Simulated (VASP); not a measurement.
Input:

```xyz
3
Lattice="3.6743 0.0000 0.0000 -1.8372 3.1820 0.0000 0.0000 0.0000 6.2288" Properties=species:S:1:pos:R:3 pbc="T T T"
Sn    -0.0097    -0.0064    -0.0662
S     -0.0138     2.1052     1.4845
S      1.8607     1.0833     4.8105
```

Method: PBE GGA, VASP's PBE PAW potentials (set 64) (plane waves; VASP). Run with 300 eV cut-off, 5×5×3 Γ-centred mesh, Fermi-Dirac smearing of 0.020 eV, potentials Sn_d S.

At this cut-off the stress carries a Pulay error, which pulls relaxed volumes low.

Task: What does the run give for the energy per atom (σ→0), pressure?

Result: 
| Quantity | Result |
|---|---|
| energy per atom (σ→0) | -4.358 eV/atom |
| pressure | 2.57 GPa |

Only differences to runs with the same potentials and settings are physical.

The structure comes from a computed database's SnS2 entry; how it stands against other phases isn't given here. The cell was not relaxed at this level, atoms are displaced from their ideal sites.
